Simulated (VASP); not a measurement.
Computed with PBE GGA, VASP's PBE PAW potentials (set 64) (plane waves; VASP 6.6.1).

The input files of a VASP run:

KPOINTS:
```
Automatic mesh
0
Gamma
11 11 11
0 0 0
```

POSCAR:
```
TlBr
1.0
  3.3649309069   0.0000000000   0.0000000000
  0.0000000000   3.3649309069   0.0000000000
  0.0000000000   0.0000000000   3.3649309069
Tl Br
1 1
direct
  0.0000000000   0.0000000000   0.0000000000
  0.5000000000   0.5000000000   0.5000000000
```

**INCAR**
```
ALGO=Normal
EDIFF=1E-6
EDIFFG=-0.02
ENCUT=500
GGA=PE
IBRION=2
ISIF=3
ISMEAR=1
LASPH=T
LCHARG=F
LMAXMIX=4
LREAL=F
LWAVE=F
NELM=100
NSW=40
PREC=Accurate
PSTRESS=450
SIGMA=0.1
SYSTEM=TlBr
```

POTCAR, in this order: Tl_d Br (PBE.64 set). Program: vasp_std.

What will the output report for the number of irreducible k-points (NKPTS), largest plane-wave count, number of space-group operations, FFT grid (NGX, NGY, NGZ)?

```
Item                                          Result
--------------------------------------  ------------
number of irreducible k-points (NKPTS)            56
largest plane-wave count                         983
number of space-group operations                  48
FFT grid (NGX, NGY, NGZ)                28 × 28 × 28
```

The compound is TlBr in the CsCl type structure. It was relaxed first under an external pressure of 45 GPa.
